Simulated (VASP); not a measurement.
These are LDA (Ceperley-Alder, Perdew-Zunger), VASP's LDA PAW potentials (set 64) (plane waves; VASP) values and carry that method's errors.

VASP ran on this input.

**POSCAR**
```
PtS2
1
    1.7797803868    -3.0826701278    -0.0000000000
    1.7797803868     3.0826701278     0.0000000000
   -0.0000000000    -0.0000000000     4.5435810187
Pt S
1 2
Direct
  0.0000000000   1.0000000000   0.0000000000
  0.3333330000   0.6666670000   0.2615105611
  0.6666670000   0.3333330000   0.7384894389
```

**INCAR**
```
SYSTEM=PtS2
PREC=Accurate; ENCUT=500; LREAL=.FALSE.
LASPH=.TRUE.
EDIFF=1E-6; NELM=100; ALGO=Normal
LMAXMIX=6
ISMEAR=1; SIGMA=0.1
IBRION=2; NSW=40; ISIF=3
EDIFFG=-0.02
LWAVE=.FALSE.; LCHARG=.FALSE.
```

### KPOINTS
```
Automatic mesh
0
Gamma
10 10 7
0 0 0
```

POTCAR, in this order: Pt S (LDA.64 set). Program: vasp_std.

Output of the run:

File OSZICAR:
```
       N       E                     dE             d eps       ncg     rms          rms(c)
DAV:   1     0.111013557581E+03    0.11101E+03   -0.10489E+04  2424   0.128E+03
DAV:   2    -0.144628665669E+02   -0.12548E+03   -0.12295E+03  3030   0.246E+02
DAV:   3    -0.194658410017E+02   -0.50030E+01   -0.49299E+01  3044   0.525E+01
DAV:   4    -0.195196497959E+02   -0.53809E-01   -0.53798E-01  3016   0.595E+00
DAV:   5    -0.195204729376E+02   -0.82314E-03   -0.82312E-03  3163   0.715E-01    0.195E+01
DAV:   6    -0.184867293853E+02    0.10337E+01   -0.75358E+00  2456   0.280E+01    0.127E+01
DAV:   7    -0.182543430333E+02    0.23239E+00   -0.13574E+00  2428   0.129E+01    0.585E+00
DAV:   8    -0.182188482985E+02    0.35495E-01   -0.83804E-02  2792   0.232E+00    0.128E+00
DAV:   9    -0.182140361943E+02    0.48121E-02   -0.11243E-02  2869   0.115E+00    0.250E-01
DAV:  10    -0.182140607570E+02   -0.24563E-04   -0.13935E-03  2925   0.301E-01    0.860E-02
DAV:  11    -0.182140664864E+02   -0.57294E-05   -0.64839E-05  3016   0.856E-02    0.338E-02
DAV:  12    -0.182140630459E+02    0.34405E-05   -0.11736E-05  2813   0.380E-02    0.677E-03
DAV:  13    -0.182140629640E+02    0.81973E-07   -0.10586E-06  1564   0.889E-03
   1 F= -.18214063E+02 E0= -.18213973E+02  d E =-.182141E+02
```

OUTCAR:
```
------------------------ aborting loop because EDIFF is reached ----------------------------------------
  FORCE on cell =-STRESS in cart. coord.  units (eV):
  Direction    XX          YY          ZZ          XY          YZ          ZX
  --------------------------------------------------------------------------------------
  Total        0.0532739      0.0532739     -0.0180137     -0.0000000      0.0000000      0.0000000
  in kB        1.7119972      1.7119973     -0.5788831     -0.0000000      0.0000000      0.0000000
  external PRESSURE =       0.9483704 kB  Pullay stress =       0.0000000 kB
  volume of cell :       49.86
      direct lattice vectors                 reciprocal lattice vectors
     1.779780387 -3.082670128  0.000000000     0.280933537 -0.162197050  0.000000000
     1.779780387  3.082670128  0.000000000     0.280933537  0.162197050  0.000000000
     0.000000000  0.000000000  4.543581019     0.000000000  0.000000000  0.220090716
 POSITION                                       TOTAL-FORCE (eV/Angst)
 -----------------------------------------------------------------------------------
      0.00000      0.00000      0.00000         0.000000     -0.000000      0.000000
      1.77978      1.02756      1.18819        -0.000000     -0.000000      0.008612
      1.77978     -1.02756      3.35539         0.000000      0.000000     -0.008612
 -----------------------------------------------------------------------------------
    total drift:                                0.000000     -0.000000      0.000000
  FREE ENERGIE OF THE ION-ELECTRON SYSTEM (eV)
  ---------------------------------------------------
  free  energy   TOTEN  =       -18.2140629640 eV

  energy  without entropy=      -18.2137927447  energy(sigma->0) =      -18.21397289

 reached required accuracy - stopping structural energy minimisation
```
(Selected blocks of OUTCAR.)

OUTCAR:
```
 val. band max:        8.3094646783   @ k =  -0.0000   0.1000   0.1429

 cond. band min:       8.3782227247   @ k =  -0.1000   0.3000   0.4286


 Fermi energy:         8.3406941366

 k-point     1 :       0.0000    0.0000    0.0000
  band No.  band energies     occupation
      1      -7.8316      2.00000
      2      -4.0226      2.00000
      3       0.4728      2.00000
      4       1.0333      2.00000
      5       1.0333      2.00000
      6       4.0062      2.00000
      7       4.0062      2.00000
      8       5.8932      2.00000
      9       6.7794      2.00000
     10       6.7794      2.00000
     11       8.5845     -0.00304
     12       9.4947     -0.00000
     13       9.4948     -0.00000
     14      11.6579      0.00000
     15      13.4899      0.00000

 k-point     2 :       0.1000   -0.0000    0.0000
  band No.  band energies     occupation
      1      -7.7006      2.00000
      2      -4.1361      2.00000
      3       0.6166      2.00000
      4       1.1203      2.00000
      5       1.1984      2.00000
      6       3.8140      2.00000
      7       3.9089      2.00000
      8       5.5367      2.00000
      9       6.6065      2.00000
     10       6.6976      2.00000
     11       8.0996      2.00342
     12       9.5650     -0.00000
     13       9.6137     -0.00000
     14      12.3892      0.00000
     15      13.9834      0.00000

 k-point     3 :       0.2000   -0.0000    0.0000
  band No.  band energies     occupation
      1      -7.3248      2.00000
      2      -4.4169      2.00000
      3       1.0144      2.00000
      4       1.3539      2.00000
      5       1.6203      2.00000
      6       3.1482      2.00000
      7       3.7173      2.00000
      8       4.8654      2.00000
      9       6.3206      2.00000
     10       6.3724      2.00000
     11       7.2601      2.00000
     12       9.8140     -0.00000
     13       9.8488     -0.00000
     14      13.3467      0.00000
     15      14.5998      0.00000
...
```

Unless said otherwise, spin-orbit coupling is left out, though it shifts the bands of the heavy elements here.

The compound is PtS2 in the 1T layered structure. It was relaxed first, which changed the volume by -9 %. At this LDA geometry the run gives a metal: band 11 is empty at Γ but filled at the next k-points. The "val. band max" and "cond. band min" in the output are therefore only the mesh levels nearest the Fermi energy, and their difference is no band gap.
